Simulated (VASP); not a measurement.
OSZICAR of a VASP run on MnSb (NiAs type):

### OSZICAR
```
       N       E                     dE             d eps       ncg     rms          rms(c)
DAV:   1     0.322280924970E+03    0.32228E+03   -0.19059E+04  3464   0.141E+03
DAV:   2    -0.976760300425E+01   -0.33205E+03   -0.32114E+03  3194   0.392E+02
DAV:   3    -0.275628904696E+02   -0.17795E+02   -0.17120E+02  3738   0.984E+01
DAV:   4    -0.279680476194E+02   -0.40516E+00   -0.40370E+00  3462   0.142E+01
DAV:   5    -0.279758426792E+02   -0.77951E-02   -0.77939E-02  3500   0.235E+00    0.158E+01
DAV:   6    -0.289305626490E+02   -0.95472E+00   -0.26769E+01  3386   0.532E+01    0.177E+01
DAV:   7    -0.262912630578E+02    0.26393E+01   -0.11222E+01  3274   0.371E+01    0.568E+00
DAV:   8    -0.263262107127E+02   -0.34948E-01   -0.59786E-01  3288   0.444E+00    0.246E+00
DAV:   9    -0.263086231247E+02    0.17588E-01   -0.12788E-01  3326   0.311E+00    0.907E-01
DAV:  10    -0.263102373649E+02   -0.16142E-02   -0.99228E-03  3434   0.809E-01    0.501E-01
DAV:  11    -0.263106337686E+02   -0.39640E-03   -0.87407E-04  3400   0.213E-01    0.233E-01
DAV:  12    -0.263106438292E+02   -0.10061E-04   -0.29739E-04  3598   0.138E-01    0.104E-01
DAV:  13    -0.263106424919E+02    0.13374E-05   -0.72599E-05  3480   0.623E-02    0.454E-02
DAV:  14    -0.263106478152E+02   -0.53233E-05   -0.14473E-05  3376   0.259E-02    0.148E-02
DAV:  15    -0.263106469748E+02    0.84041E-06   -0.11978E-06  2082   0.108E-02
   1 F= -.28196897E+02 E0= -.28196674E+02  d E =-.281969E+02  mag=     5.8542
       N       E                     dE             d eps       ncg     rms          rms(c)
DAV:   1    -0.263223234625E+02   -0.11676E-01   -0.31617E-01  3226   0.535E+00    0.121E+00
DAV:   2    -0.263213321475E+02    0.99131E-03   -0.14144E-01  3284   0.440E+00    0.133E+00
DAV:   3    -0.263060619654E+02    0.15270E-01   -0.41787E-02  3288   0.236E+00    0.277E-01
DAV:   4    -0.263053830149E+02    0.67895E-03   -0.36532E-03  3240   0.286E-01    0.158E-01
DAV:   5    -0.263052005053E+02    0.18251E-03   -0.60975E-04  3374   0.255E-01    0.551E-02
DAV:   6    -0.263051944485E+02    0.60568E-05   -0.34054E-05  3256   0.441E-02    0.289E-02
DAV:   7    -0.263051949111E+02   -0.46265E-06   -0.70451E-06  3406   0.220E-02
   2 F= -.28198372E+02 E0= -.28198200E+02  d E =-.147497E-02  mag=     5.8126
       N       E                     dE             d eps       ncg     rms          rms(c)
DAV:   1    -0.263125206809E+02   -0.73262E-02   -0.24033E-01  3226   0.467E+00    0.106E+00
DAV:   2    -0.263120460496E+02    0.47463E-03   -0.10991E-01  3286   0.387E+00    0.117E+00
DAV:   3    -0.263001738676E+02    0.11872E-01   -0.32591E-02  3288   0.208E+00    0.241E-01
DAV:   4    -0.262996875974E+02    0.48627E-03   -0.27593E-03  3228   0.247E-01    0.140E-01
DAV:   5    -0.262995452539E+02    0.14234E-03   -0.46703E-04  3376   0.223E-01    0.494E-02
DAV:   6    -0.262995413430E+02    0.39109E-05   -0.26711E-05  3284   0.390E-02    0.252E-02
DAV:   7    -0.262995421453E+02   -0.80231E-06   -0.52421E-06  3302   0.193E-02
   3 F= -.28198777E+02 E0= -.28198694E+02  d E =-.187946E-02  mag=     5.7782
       N       E                     dE             d eps       ncg     rms          rms(c)
DAV:   1    -0.263246421799E+02   -0.25101E-01   -0.26737E-01  3260   0.513E+00    0.128E+00
DAV:   2    -0.263287269360E+02   -0.40848E-02   -0.20724E-01  3328   0.493E+00    0.158E+00
DAV:   3    -0.263073678187E+02    0.21359E-01   -0.60735E-02  3300   0.274E+00    0.251E-01
DAV:   4    -0.263069795639E+02    0.38825E-03   -0.32117E-03  3254   0.311E-01    0.159E-01
DAV:   5    -0.263067636226E+02    0.21594E-03   -0.71288E-04  3456   0.244E-01    0.492E-02
DAV:   6    -0.263067675582E+02   -0.39356E-05   -0.39829E-05  3254   0.501E-02    0.241E-02
DAV:   7    -0.263067726021E+02   -0.50439E-05   -0.54526E-06  3294   0.171E-02    0.929E-03
DAV:   8    -0.263067730908E+02   -0.48869E-06   -0.41145E-07  1618   0.602E-03
   4 F= -.28199217E+02 E0= -.28199169E+02  d E =-.440201E-03  mag=     5.8066
```

Question: Which electronic solver shows in the log?

Answer: It is blocked Davidson (ALGO = Normal, or the opening steps of other solvers). The INCAR had ALGO = Normal.

Question: How was spin treated?

Answer: Collinear spin (ISPIN = 2): the summary line carries one mag value, 5.81 μB in the cell.

Question: Can the final energy be trusted as converged?

Answer: The calculation finished and met its thresholds. It stopped with EDIFF = 1E-6, NELM = 100, NSW = 60 and EDIFFG = -0.02 after 4 ionic steps (PBE GGA with D4 dispersion, plane waves, VASP's PBE PAW potentials (set 64)). The moments were started parallel, and other spin orders were not tried in this run.

The compound is MnSb in the NiAs type structure. This run relaxes it. Symmetry was kept, so distortions that lower it aren't found. The start is the result of an earlier pass.
